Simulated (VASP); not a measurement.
Four VASP jobs (plane waves, PAW):

A. CsSnI3 (cubic perovskite), 5 atoms, PBEsol, optics run with many empty bands, 400 eV, 8×8×8 Γ-centred mesh
B. Si (diamond), 2 atoms, optB88-vdW, static run, 520 eV, 8×8×8 Γ-centred mesh
C. BN (zinc blende), 2 atoms, PBE, static run, 520 eV, 12×12×12 Γ-centred mesh
D. Rh (fcc), 1 atom, r2SCAN, static run, 520 eV, 16×16×16 Γ-centred mesh

The timings are rough (shared machines, no repeats); factors under 2 mean little.

Q: Order them by core time, cheapest first.

A: C (5 core-seconds), B (20 core-seconds), D (70 core-seconds), A (4 core-minutes)
